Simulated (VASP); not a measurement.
A convergence study with VASP on GaN (zinc blende): one setting is varied, all else stays as given below, so the limit is that of these other settings. ε∞ is the independent-particle value.

```
GaN
1.0
    0.00000     2.26000     2.26000
    2.26000     0.00000     2.26000
    2.26000     2.26000     0.00000
Ga N
1 1
Cartesian
  0.00000   0.00000   0.00000
  1.13000   1.13000   1.13000
```

These are LDA (Ceperley-Alder, Perdew-Zunger), VASP's LDA PAW potentials (set 64) (plane waves; VASP) values and carry that method's errors. The tightest run used: 700 eV cut-off, 8×8×8 Γ-centred mesh, Gaussian smearing of 0.050 eV, potentials Ga_d N.

```json
[
 {"setting": "NBANDS = 10", "mean ε∞": "4.64", "bands": "10"},
 {"setting": "NBANDS = 11", "mean ε∞": "5.53", "bands": "11"},
 {"setting": "NBANDS = 13", "mean ε∞": "6.23", "bands": "13"}
]
```

Task: These are the cheaper rows. Estimate the results at NBANDS = 137, and how far the last row shown lies from them.

Result: 
```
quantity  tightest run  last row shown is off by
--------  ------------  ------------------------
mean ε∞           6.49                     -0.26
```

The compound is GaN in the zinc blende structure, a metastable form; wurtzite is the usual one. The cell was not relaxed at this level.
